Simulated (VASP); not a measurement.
# SiH₃Cl, atomisation energy: which settings are enough?

SiH₃Cl, molecule in box, 5 atoms in the cell. HSE06; PAW potentials Si, Cl, H (PBE set). VASP 6.6.1.

Wanted: atomisation energy within 0.03 eV.

Vacuum between images (Å): 10; Box of the free atom (Å): 12; Starting geometry: molecule relaxed first with PBE.

## Cutoff ENCUT (eV)

| Cutoff ENCUT (eV) | Atomisation energy (eV) | Time (s) |
|---|---|---|
| 260 | 14.279 | 884 |
| 300 | 14.330 | 758 |
| 340 | 14.363 | 1332 |
| 670 (reference) | 14.386 | 817 |

Chosen: 670; the next looser run is off by more than half of the tolerance, so convergence isn't shown beyond this value.

## The input

INCAR.step1:
```
SYSTEM = SiH3Cl
ALGO     = All            ! electronic algorithm
EDIFF    = 1E-6           ! SCF threshold, eV
ENCUT    = 670            ! plane-wave cutoff, eV
GGA      = PE             ! functional
HFSCREEN = 0.2            ! screening, 1/A
ISEARCH  = 1            
ISMEAR   = 0              ! smearing method
ISPIN    = 2              ! spin polarisation
ISYM     = 0            
LASPH    = .TRUE.         ! aspherical terms in the spheres
LCHARG   = .FALSE.        ! write CHGCAR
LHFCALC  = .TRUE.         ! exact exchange
LMAXMIX  = 4              ! l up to which the mixer works
LREAL    = .FALSE.        ! projectors in reciprocal space
LWAVE    = .FALSE.        ! write WAVECAR
MAGMOM   = 2              ! initial moments
NBANDS   = 8              ! bands
NELM     = 300            ! most SCF steps
PREC     = Accurate       ! precision mode
PRECFOCK = Fast         
SIGMA    = 0.002          ! smearing width, eV
```

INCAR.step2, as INCAR.step1 but for:
```
- MAGMOM = 2
- NBANDS = 8
+ MAGMOM = 1
+ NBANDS = 10
```

INCAR.step3, as INCAR.step2 but for:
```
- NBANDS = 10
+ NBANDS = 6
```

INCAR.step4, as INCAR.step3 but for:
```
- ISPIN = 2
- LMAXMIX = 4
- MAGMOM = 1
- NBANDS = 6
- NELM = 300
- SIGMA = 0.002
+ EDIFFG = -0.01
+ IBRION = 2
+ NELM = 120
+ NSW = 40
+ SIGMA = 0.01
```

KPOINTS:
```
Automatic mesh
0
Gamma
  1 1 1
  0 0 0
```

POSCAR.step1:
```
Si
1.0
   12.0000000000      0.0000000000      0.0000000000
    0.0000000000     12.4000000000      0.0000000000
    0.0000000000      0.0000000000     12.8000000000
Si
1
Direct
    0.5000000000      0.5000000000      0.5000000000
```

POSCAR.step2:
```
Cl
1.0
   12.0000000000      0.0000000000      0.0000000000
    0.0000000000     12.4000000000      0.0000000000
    0.0000000000      0.0000000000     12.8000000000
Cl
1
Direct
    0.5000000000      0.5000000000      0.5000000000
```

POSCAR.step3:
```
H
1.0
   12.0000000000      0.0000000000      0.0000000000
    0.0000000000     12.4000000000      0.0000000000
    0.0000000000      0.0000000000     12.8000000000
H
1
Direct
    0.5000000000      0.5000000000      0.5000000000
```

POSCAR.step4:
```
SiH3Cl
1.0
   12.8000000000      0.0000000000      0.0000000000
    0.0000000000     12.8000000000      0.0000000000
    0.0000000000      0.0000000000     12.8000000000
Si Cl H
1 1 3
Direct
    0.4562899943      0.4657536229      0.5068222112
    0.6095227935      0.4239478656      0.5351667395
    0.3904772065      0.4259134474      0.5940268985
    0.4231691533      0.4182627701      0.4059731015
    0.4501843581      0.5817372299      0.5010389230
```

Commands (each step's output is kept before the next begins):
```
cat potpaw_PBE.64/Si/POTCAR > POTCAR
cp INCAR.step1 INCAR
cp POSCAR.step1 POSCAR
mpirun -np 4 vasp_gam > vasp.out
cat potpaw_PBE.64/Cl/POTCAR > POTCAR
rm WAVECAR CHG
cp INCAR.step2 INCAR
cp POSCAR.step2 POSCAR
mpirun -np 4 vasp_gam > vasp.out
cat potpaw_PBE.64/H/POTCAR > POTCAR
rm WAVECAR CHG
cp INCAR.step3 INCAR
cp POSCAR.step3 POSCAR
mpirun -np 4 vasp_gam > vasp.out
cat potpaw_PBE.64/Si/POTCAR potpaw_PBE.64/Cl/POTCAR potpaw_PBE.64/H/POTCAR > POTCAR
rm WAVECAR CHG
cp INCAR.step4 INCAR
cp POSCAR.step4 POSCAR
mpirun -np 4 vasp_gam > vasp.out
```

The chosen input took VASP 6.6.1 817 s on 4 cores (Intel Xeon Platinum 8488C (Sapphire Rapids)), a shared host.

## An input that fails: box of the atom far too small (3.5 A)

It runs to its end, but against the unchanged starting input it is off by 2.420 eV in the atomisation energy.

Box of the free atom (Å): 12 becomes 3.5.

Changes against the starting input:
```
(POSCAR.step1)
-   12.0000000000      0.0000000000      0.0000000000
-    0.0000000000     12.4000000000      0.0000000000
-    0.0000000000      0.0000000000     12.8000000000
+    3.5000000000      0.0000000000      0.0000000000
+    0.0000000000      3.9000000000      0.0000000000
+    0.0000000000      0.0000000000      4.3000000000
(POSCAR.step2)
-   12.0000000000      0.0000000000      0.0000000000
-    0.0000000000     12.4000000000      0.0000000000
-    0.0000000000      0.0000000000     12.8000000000
+    3.5000000000      0.0000000000      0.0000000000
+    0.0000000000      3.9000000000      0.0000000000
+    0.0000000000      0.0000000000      4.3000000000
(POSCAR.step3)
-   12.0000000000      0.0000000000      0.0000000000
-    0.0000000000     12.4000000000      0.0000000000
-    0.0000000000      0.0000000000     12.8000000000
+    3.5000000000      0.0000000000      0.0000000000
+    0.0000000000      3.9000000000      0.0000000000
+    0.0000000000      0.0000000000      4.3000000000
```
